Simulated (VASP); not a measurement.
# Ga3P2N (P3m1) in VASP: single point with PBE

Aim: the single point of Ga3P2N with PBE.

Program: VASP 6.6.1. These are calculated values, not measurements. Logs are shortened: lines on timing, memory, paths and dates and some standing lists are left out, and cuts for length are marked.

### Step 1. The cell of the first run

The structure is trigonal, space group P3m1 (No. 156). The conventional cell has a = 3.648 Å, b = 3.648 Å, c = 8.951 Å, α = 90.00°, β = 90.00°, γ = 120.00°. Within 2.6 Å of N (site symmetry 3m) lie 4 Ga at 1.95 to 2.17 Å. P (site symmetry 3m) has 4 Ga at 2.28 to 2.35 Å within 3.0 Å. Within 3.0 Å of P (site symmetry 3m) lie 4 Ga at 2.29 to 2.33 Å. Ga (site symmetry 3m) has 3 N at 2.17 Å and 1 P at 2.35 Å within 2.9 Å. Ga (site symmetry 3m) has 4 P at 2.28 to 2.33 Å within 3.0 Å. Within 2.6 Å of Ga (site symmetry 3m) lie 1 N at 1.95 Å and 3 P at 2.29 Å.

### Step 2. Single point, PBE

Input file INCAR:

```
PREC = Accurate
ENCUT = 600
EDIFF = 1E-6
ISMEAR = 1
SIGMA = 0.2
LREAL = F
LASPH = T
NELM = 120
ALGO = Normal
ISIF = 2
LWAVE = F
LCHARG = F
GGA = PE
NBANDS = 36
GGA_COMPAT = F
```

Input file KPOINTS:

```
regular mesh
0
Gamma
  6 6 2
```

Input file POSCAR:

```
Ga3P2N
1.0
    3.6482448559      0.0000000000      0.0000000000
   -1.8241224279      3.1594727244      0.0000000000
    0.0000000000      0.0000000000      8.9509508718
N P Ga
1 2 3
Direct
    0.0000000000      0.0000000000     -0.0025891168
    0.3333333333      0.6666666667      0.3195288232
    0.6666666667      0.3333333333      0.6786553284
    0.3333333333      0.6666666667      0.0574044970
    0.6666666667      0.3333333333      0.4178785768
    0.0000000000      0.0000000000      0.7791218912
```

Potentials or basis: VASP PAW PBE potentials, release 64 (N, P, Ga_d).

Launch:

```sh
$ cat potpaw_PBE.64/N/POTCAR potpaw_PBE.64/P/POTCAR potpaw_PBE.64/Ga_d/POTCAR > POTCAR
$ mpirun -np 1 vasp_std > vasp.out
```

OUTCAR:

```text
PREC = Accurate
   ENCUT = 600
   EDIFF = 1E-6
   ISMEAR = 1
   LREAL = F
   LASPH = T
   NELM = 120
   ISIF = 2
   GGA = PE

 ion  position               nearest neighbor table
   1  0.000  0.000  0.997-   6 1.95   4 2.17   4 2.17   4 2.17
   2  0.333  0.667  0.320-   5 2.28   5 2.28   5 2.28   4 2.35
   3  0.667  0.333  0.679-   6 2.29   6 2.29   6 2.29   5 2.33
   4  0.333  0.667  0.057-   1 2.17   1 2.17   1 2.17   2 2.35
   5  0.667  0.333  0.418-   2 2.28   2 2.28   2 2.28   3 2.33
   6  0.000  0.000  0.779-   1 1.95   3 2.29   3 2.29   3 2.29

  LATTYP: Found a hexagonal cell.
 ALAT       =     3.6482448559
 C/A-ratio  =     2.4534950984

  Lattice vectors:

 A1 = (   3.6482448559,   0.0000000000,   0.0000000000)
 A2 = (  -1.8241224279,   3.1594727244,   0.0000000000)
 A3 = (   0.0000000000,   0.0000000000,   8.9509508718)

Analysis of symmetry for initial positions (statically):
=====================================================================
 Subroutine PRICEL returns:
 Original cell was already a primitive cell.

 Routine SETGRP: Setting up the symmetry group for a
 hexagonal supercell.

 Subroutine GETGRP returns: Found  6 space group operations
 (whereof  6 operations were pure point group operations)
 out of a pool of 24 trial point group operations.

The static configuration has the point symmetry C_3v.

Analysis of symmetry for dynamics (positions and initial velocities):
=====================================================================
 Subroutine PRICEL returns:
 Original cell was already a primitive cell.

 Routine SETGRP: Setting up the symmetry group for a
 hexagonal supercell.

 Subroutine GETGRP returns: Found  6 space group operations
 (whereof  6 operations were pure point group operations)
 out of a pool of 24 trial point group operations.

The dynamic configuration has the point symmetry C_3v.

 Subroutine INISYM returns: Found  6 space group operations
 (whereof  6 operations are pure point group operations),
 and found     1 'primitive' translations

----------------------------------------------------------------------------------------

                                     Primitive cell

  volume of cell :     103.1734

  direct lattice vectors                    reciprocal lattice vectors
     3.648244856  0.000000000  0.000000000     0.274104409  0.158254254  0.000000000
    -1.824122428  3.159472724  0.000000000     0.000000000  0.316508509  0.000000000
[... 85 lines left out ...]
   NSW    =      0    number of steps for IOM
   IBRION =     -1    ionic relax: 0-MD 1-quasi-New 2-CG
   NFREE  =      0    steps in history (QN), initial steepest desc. (CG)
   ISIF   =      2    stress and relaxation
   ISYM   =      2    0-nonsym 1-usesym 2-fastsym
   POTIM  = 0.5000    time-step for ionic-motion
   TEBEG  =    0.0;   TEEND  =   0.0 temperature during run
   PSTRESS=    0.0 pullay stress
   NELECT =      54.0000    total number of electrons
   NUPDOWN=      -1.0000    fix difference up-down
   EMIN   =  10.00;   EMAX   =-10.00  energy-range for DOS
   EFERMI =   0.00;   METHOD = LEGACY
   ISMEAR =     1;   SIGMA  =   0.20  broadening in eV -4-tet -1-fermi 0-gaus
   EFERMI_NEDOS =   21; number of points for ismear=-14 and -15
   IALGO  =     38    algorithm
   IMIX   =      4    mixing-type and parameters
     AMIX     =   0.40;   BMIX     =  1.00
     AMIX_MAG =   1.60;   BMIX_MAG =  1.00
  volume/ion in A,a.u.               =      17.20       116.04
  Fermi-wavevector in a.u.,A,eV,Ry     =   1.319320  2.493153 23.682374  1.740605
  Thomas-Fermi vector in A             =   2.449227
   LORBIT       =      0    0 simple, 1 ext, 2 COOP (PROOUT), +10 PAW based schemes
   GGA     = PE    functional components
   LHFCALC =     F    Hartree Fock is set to
   AEXX    =    0.0000 exact exchange contribution
   IVDW    =     0    specifies the selected vdW correction
   LEPSILON=     F    determine dielectric tensor
   LRPA    =     F    only Hartree local field effects (RPA)
 non-spin polarized calculation
 Methfessel and Paxton  Order N= 1 SIGMA  =   0.20
  energy-cutoff  :      600.00
  volume of cell :      103.17
 maximum number of plane-waves:      3492
 NGX is ok and might be reduce to    30
   NGX = 15   NGY = 15   NGZ = 35

 number of electron      53.9999984 magnetization

 Free energy of the ion-electron system (eV)
  ---------------------------------------------------
  ext. energy  EPLUGINS =         0.00000000
  ---------------------------------------------------
  free energy    TOTEN  =       -29.08300968 eV

  energy without entropy =      -29.08186409  energy(sigma->0) =      -29.08262782

 E-fermi :   5.4230     XC(G=0): -10.3056

 val. band max:        5.4098795405   @ k =   0.0000   0.0000   0.0000
 cond. band min:       5.7540498045   @ k =   0.0000   0.0000   0.5000
 fundamental gap:      0.3441702639
 Fermi energy:         5.4230356185

 k-point     1 :       0.0000    0.0000    0.0000
  band No.  band energies     occupation
      1     -10.3691      2.00000
      2      -9.7490      2.00000
      3      -9.7490      2.00000
      4      -9.6913      2.00000
      5      -9.6901      2.00000
      6      -9.6901      2.00000
[... 535 lines left out ...]
     35      12.5735      0.00000
     36      12.6267      0.00000

------------------------ aborting loop because EDIFF is reached ----------------------------------------

  FORCE on cell =-STRESS in cart. coord.  units (eV):
  Direction    XX          YY          ZZ          XY          YZ          ZX
  --------------------------------------------------------------------------------------
  -------------------------------------------------------------------------------------
  Total        2.0409403      2.0409403      2.1839516      0.0000000      0.0000000     -0.0000000
  in kB       31.6937123     31.6937123     33.9145322      0.0000000      0.0000000     -0.0000000
  external PRESSURE =      32.4339856 kB  Pullay stress =       0.0000000 kB

 VOLUME and BASIS-vectors are now :
 -----------------------------------------------------------------------------
  energy-cutoff  :      600.00
  volume of cell :      103.17
      direct lattice vectors                 reciprocal lattice vectors
     3.648244856  0.000000000  0.000000000     0.274104409  0.158254254  0.000000000
    -1.824122428  3.159472724  0.000000000     0.000000000  0.316508509  0.000000000
     0.000000000  0.000000000  8.950950872     0.000000000  0.000000000  0.111719974

 POSITION                                       TOTAL-FORCE (eV/Angst)
 -----------------------------------------------------------------------------------
      0.00000      0.00000      8.92778         0.000000     -0.000000      0.119190
     -0.00000      2.10632      2.86009        -0.000000      0.000000     -0.026818
      1.82412      1.05316      6.07461        -0.000000      0.000000     -0.094587
     -0.00000      2.10632      0.51382        -0.000000      0.000000     -0.043686
      1.82412      1.05316      3.74041         0.000000     -0.000000      0.061919
      0.00000      0.00000      6.97388        -0.000000      0.000000     -0.016019
 -----------------------------------------------------------------------------------
    total drift:                                0.000000      0.000000      0.001520

  FREE ENERGIE OF THE ION-ELECTRON SYSTEM (eV)
  ---------------------------------------------------
  free  energy   TOTEN  =       -29.0830096815 eV

  energy  without entropy=      -29.0818640943  energy(sigma->0) =      -29.08262782
```

OSZICAR:

```text
N       E                     dE             d eps       ncg     rms          rms(c)
DAV:   1     0.481932696349E+03    0.48193E+03   -0.27153E+04  1044   0.260E+03
DAV:   2     0.445131466879E+02   -0.43742E+03   -0.42015E+03  1072   0.601E+02
DAV:   3    -0.267231609652E+02   -0.71236E+02   -0.69522E+02  1180   0.173E+02
DAV:   4    -0.314637713614E+02   -0.47406E+01   -0.46888E+01  1292   0.436E+01
DAV:   5    -0.315719920131E+02   -0.10822E+00   -0.10802E+00  1356   0.638E+00    0.100E+01
DAV:   6    -0.291982380094E+02    0.23738E+01   -0.83702E+00  1616   0.314E+01    0.546E+00
DAV:   7    -0.290921286199E+02    0.10611E+00   -0.18389E+00  1112   0.938E+00    0.344E+00
DAV:   8    -0.290961034157E+02   -0.39748E-02   -0.74184E-01  1544   0.750E+00    0.138E+00
DAV:   9    -0.290808163149E+02    0.15287E-01   -0.13004E-01  1332   0.376E+00    0.600E-01
DAV:  10    -0.290826800792E+02   -0.18638E-02   -0.26502E-02  1128   0.116E+00    0.197E-01
DAV:  11    -0.290828911631E+02   -0.21108E-03   -0.24560E-03  1464   0.705E-01    0.876E-02
DAV:  12    -0.290829487152E+02   -0.57552E-04   -0.34848E-04  1304   0.196E-01    0.445E-02
DAV:  13    -0.290830076802E+02   -0.58965E-04   -0.11441E-04  1120   0.901E-02    0.131E-02
DAV:  14    -0.290830086035E+02   -0.92331E-06   -0.14425E-05  1384   0.472E-02    0.950E-03
DAV:  15    -0.290830096225E+02   -0.10190E-05   -0.25741E-06  1040   0.134E-02    0.496E-03
DAV:  16    -0.290830096815E+02   -0.59014E-07   -0.11034E-06   840   0.105E-02
   1 F= -.29083010E+02 E0= -.29082628E+02  d E =-.114559E-02
```

stdout:

```text
POSCAR found type information on POSCAR N P Ga
 POSCAR found :  3 types and       6 ions
 scaLAPACK will be used
 LDA part: xc-table for (Slater+PW92), standard interpolation
 POSCAR, INCAR and KPOINTS ok, starting setup
 FFT: planning ... GRIDC
 FFT: planning ... GRID_SOFT
 FFT: planning ... GRID
 WAVECAR not read
 entering main loop
```

Run time: 56 s. Hardware: 1 thread of Intel Xeon (Emerald Rapids), shared host; peak memory 0.28 GiB.

Results:

- Free energy: -29.0830 eV
- Pressure: 3.2 GPa
- Largest force: 0.119 eV/Å
- Band gap on the k mesh: zero (filled and empty bands touch)

Forces in eV/Å, atoms in the order of the input:
```
N    0.000  0.000  0.119
P    0.000  0.000 -0.027
P    0.000  0.000 -0.095
Ga   0.000  0.000 -0.044
Ga   0.000  0.000  0.062
Ga   0.000  0.000 -0.016
```

Caveat: the cell stands under pressure; semilocal functionals underestimate gaps, and a narrow one can read as zero.

The gap in the log of VASP goes by the Fermi energy; the results here count the filled bands.